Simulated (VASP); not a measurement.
Data:

```yaml
crystal:
  lattice:
    - [5.09173, 0.00000, 0.00000]
    - [-2.54586, 4.40956, 0.00000]
    - [0.00000, 0.00000, 5.20229]
  atoms:
    - { symbol: K, position: [0.33333, 0.66667, 0.77345] }
    - { symbol: K, position: [0.66667, 0.33333, 0.22655] }
    - { symbol: Pt, position: [0.00000, 0.00000, 0.50000] }
    - { symbol: C, position: [0.00000, 0.00000, 0.87771] }
    - { symbol: C, position: [0.00000, 0.00000, 0.12229] }
```

Method: PBEsol GGA with spin-orbit coupling, VASP's PBE PAW potentials (set 64) (plane waves; VASP). Run with 520 eV cut-off, 5×5×4 Γ-centred mesh, Gaussian smearing of 0.050 eV, potentials K_sv Pt C.

Question: The job: K$_{2}$PtC$_{2}$ (space group P-3m1), 5 atoms, PBEsol+SOC, static run, 520 eV, 5×5×4 Γ-centred mesh, then bands along nine high-symmetry lines of 5 k-points each. Roughly how much core time does it take on a busy server core?

Answer: About 9 core-minutes (one run on a shared machine, a rough figure). That includes the band lines. The self-consistent part had 17 irreducible k-points, 44 bands, up to 6398 plane-wave coefficients per band (both spinor components) and 16 electronic steps.

The structure comes from a computed database's K2PtC2 entry (P-3m1); how it stands against other phases isn't given here. It was relaxed first.
